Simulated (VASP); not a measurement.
Consider the following.

```
MnS
1.0
    5.09159     2.54579     2.54579
    2.54579     5.09159     2.54579
    2.54579     2.54579     5.09159
Mn S
2 2
Direct
  0.00000   0.00000   0.00000
  0.50000   0.50000   0.50000
  0.25000   0.25000   0.25000
  0.75000   0.75000   0.75000
```
Starting moments (μB, in the order of the record's atoms Mn Mn S S): 5.0 -5.0 0.0 0.0.

The numbers are results of PBE GGA, VASP's PBE PAW potentials (set 64) (plane waves; VASP 6.6.1), not measurements. Settings: 300 eV cut-off, 6×6×6 Γ-centred mesh, Fermi-Dirac smearing of 0.020 eV, potentials Mn_pv S.

At this cut-off the stress carries a Pulay error, which pulls relaxed volumes low.

Q: The ions, cell shape and volume are relaxed. Give the cell that the relaxation ends in.

A: 
```
MnS
1.0
    5.10366     2.53520     2.53520
    2.53520     5.10366     2.53520
    2.53520     2.53520     5.10366
Mn S
2 2
Direct
  0.00000   0.00000   0.00000
  0.50000   0.50000   0.50000
  0.25000   0.25000   0.25000
  0.75000   0.75000   0.75000
```
Space group R-3m (166), at a tolerance of 0.03 Å. The cell ends with 0.00 μB, on the sites 4.14 -4.14 0.00 0.00 μB.

Q: How do energy and volume change from the first to the last step?

A: The energy (σ→0) changes by -1.7 meV/atom and the volume by +1.7 %, in 6 ionic steps.

The structure is a typed MnS crystal. This run relaxes it. Symmetry was kept, so distortions that lower it aren't found. The run is one of a series of settings (EDIFFG = -0.01, IBRION = 2, ISIF = 3, NSW = 50 against the base run), some of them coarse on purpose.
